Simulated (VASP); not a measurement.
Method: LDA (Ceperley-Alder, Perdew-Zunger), VASP's LDA PAW potentials (set 64) (plane waves; VASP 6.6.1).

The input files of a VASP run:

### INCAR
```
# general
SYSTEM   =  NaSbF6
PREC     =  Accurate
ENCUT    =  400
LREAL    =  .FALSE.
LASPH    =  .TRUE.

# electronic loop
EDIFF    =  1E-6
NELM     =  100
ALGO     =  Normal
LMAXMIX  =  4

# smearing
ISMEAR   =  -1
SIGMA    =  0.01

# ions
ISIF     =  2

# output
LWAVE    =  .FALSE.
LCHARG   =  .FALSE.
```

POSCAR:
```
NaSbF6
1
    0.0000000000     4.0255750000     4.0255750000
    4.0255750000     0.0000000000     4.0255750000
    4.0255750000     4.0255750000     0.0000000000
Na Sb F
1 1 6
Direct
  0.5000000000   0.5000000000   0.5000000000
  0.0000000000   0.0000000000   0.0000000000
  0.7712800000   0.7712800000   0.2287200000
  0.2287200000   0.2287200000   0.7712800000
  0.2287200000   0.7712800000   0.7712800000
  0.7712800000   0.2287200000   0.2287200000
  0.7712800000   0.2287200000   0.7712800000
  0.2287200000   0.7712800000   0.2287200000
```

### KPOINTS
```
Automatic mesh
0
Gamma
5 5 5
0 0 0
```

POTCAR, in this order: Na_pv Sb F (LDA.64 set). Program: vasp_std.

What VASP printed:

**OUTCAR**
```
 ion  position               nearest neighbor table
   1  0.500  0.500  0.500-   3 2.18   4 2.18   5 2.18   6 2.18   7 2.18   8 2.18
   2  0.000  0.000  0.000-   3 1.84   4 1.84   5 1.84   6 1.84   7 1.84   8 1.84
   3  0.771  0.771  0.229-   2 1.84   1 2.18
   4  0.229  0.229  0.771-   2 1.84   1 2.18
   5  0.229  0.771  0.771-   2 1.84   1 2.18
   6  0.771  0.229  0.229-   2 1.84   1 2.18
   7  0.771  0.229  0.771-   2 1.84   1 2.18
   8  0.229  0.771  0.229-   2 1.84   1 2.18
  LATTYP: Found a face centered cubic cell.
 ALAT       =     8.0511500000
 Subroutine PRICEL returns:
 Original cell was already a primitive cell.
 Subroutine GETGRP returns: Found 48 space group operations
The static configuration has the point symmetry O_h .
The dynamic configuration has the point symmetry O_h .
 Subroutine INISYM returns: Found 48 space group operations
 Subroutine IBZKPT returns following result:
 Found     10 irreducible k-points:

 Following reciprocal coordinates:
            Coordinates               Weight
  0.000000  0.000000  0.000000      1.000000
  0.200000  0.000000  0.000000      8.000000
  0.400000  0.000000  0.000000      8.000000
  0.200000  0.200000  0.000000      6.000000
  0.400000  0.200000  0.000000     24.000000
 -0.400000  0.200000  0.000000     24.000000
 -0.200000  0.200000  0.000000     12.000000
  0.400000  0.400000  0.000000      6.000000
 -0.400000  0.400000  0.000000     12.000000
 -0.400000  0.400000  0.200000     24.000000
   k-points           NKPTS =     10   k-points in BZ     NKDIM =     10   number of bands    NBANDS=     32
   number of dos      NEDOS =    301   number of ions     NIONS =      8
   total plane-waves  NPLWV =  64000
   dimension x,y,z NGX =    40 NGY =   40 NGZ =   40
   dimension x,y,z NGXF=    80 NGYF=   80 NGZF=   80
   ions per type =               1   1   6
   PREC   = accura    normal or accurate (medium, high low for compatibility)
   ISTART =      0    job   : 0-new  1-cont  2-samecut
...
```

### OSZICAR
```
       N       E                     dE             d eps       ncg     rms          rms(c)
DAV:   1     0.537482033512E+03    0.53748E+03   -0.25219E+04   640   0.136E+03
DAV:   2    -0.611598598049E+00   -0.53809E+03   -0.52955E+03   824   0.404E+02
DAV:   3    -0.438153003666E+02   -0.43204E+02   -0.43093E+02   776   0.133E+02
DAV:   4    -0.445239251319E+02   -0.70862E+00   -0.70829E+00   744   0.200E+01
DAV:   5    -0.445410868164E+02   -0.17162E-01   -0.17160E-01   776   0.285E+00    0.171E+01
DAV:   6    -0.402211129223E+02    0.43200E+01   -0.16205E+01   816   0.238E+01    0.979E+00
DAV:   7    -0.400673277076E+02    0.15379E+00   -0.71689E-01   840   0.490E+00    0.297E+00
DAV:   8    -0.400081620574E+02    0.59166E-01   -0.47061E-02   856   0.183E+00    0.104E+00
DAV:   9    -0.400003493959E+02    0.78127E-02   -0.13560E-02   792   0.867E-01    0.218E-01
DAV:  10    -0.400008901169E+02   -0.54072E-03   -0.33688E-03   736   0.400E-01    0.114E-01
DAV:  11    -0.400008922797E+02   -0.21628E-05   -0.18437E-04   872   0.113E-01    0.829E-02
DAV:  12    -0.400009620736E+02   -0.69794E-04   -0.42374E-05   840   0.571E-02    0.802E-03
DAV:  13    -0.400009644098E+02   -0.23362E-05   -0.46606E-06   768   0.147E-02    0.114E-02
DAV:  14    -0.400009645243E+02   -0.11445E-06   -0.40361E-07   544   0.508E-03
   1 F= -.40000965E+02 E0= -.40000965E+02  d E =-.367733E-14
```

**OUTCAR**
```
------------------------ aborting loop because EDIFF is reached ----------------------------------------
  FORCE on cell =-STRESS in cart. coord.  units (eV):
  Direction    XX          YY          ZZ          XY          YZ          ZX
  --------------------------------------------------------------------------------------
  Total       -0.5778319     -0.5778319     -0.5778319      0.0000000      0.0000000     -0.0000000
  in kB       -7.0957506     -7.0957506     -7.0957506      0.0000000      0.0000000     -0.0000000
  external PRESSURE =      -7.0957506 kB  Pullay stress =       0.0000000 kB
  volume of cell :      130.47
      direct lattice vectors                 reciprocal lattice vectors
     0.000000000  4.025575000  4.025575000    -0.124205859  0.124205859  0.124205859
     4.025575000  0.000000000  4.025575000     0.124205859 -0.124205859  0.124205859
     4.025575000  4.025575000  0.000000000     0.124205859  0.124205859 -0.124205859
 POSITION                                       TOTAL-FORCE (eV/Angst)
 -----------------------------------------------------------------------------------
      4.02557      4.02557      4.02557         0.000000      0.000000     -0.000000
      0.00000      0.00000      0.00000         0.000000     -0.000000     -0.000000
      4.02557      4.02557      6.20969         0.000000      0.000000     -1.596405
      4.02557      4.02557      1.84146         0.000000      0.000000      1.596405
      6.20969      4.02557      4.02557        -1.596405      0.000000     -0.000000
      1.84146      4.02557      4.02557         1.596405      0.000000     -0.000000
      4.02557      6.20969      4.02557         0.000000     -1.596405     -0.000000
      4.02557      1.84146      4.02557         0.000000      1.596405     -0.000000
 -----------------------------------------------------------------------------------
    total drift:                                0.000000      0.000000      0.000000
  FREE ENERGIE OF THE ION-ELECTRON SYSTEM (eV)
  ---------------------------------------------------
  free  energy   TOTEN  =       -40.0009645243 eV

  energy  without entropy=      -40.0009645243  energy(sigma->0) =      -40.00096452
```
(Selected blocks of OUTCAR.)

At this cut-off the stress carries a Pulay error, which pulls relaxed volumes low.

The structure comes from a computed database's NaSbF6 entry (Fm-3m); how it stands against other phases isn't given here. The cell was not relaxed at this level, and its volume differs by -5.9 % from the start's.
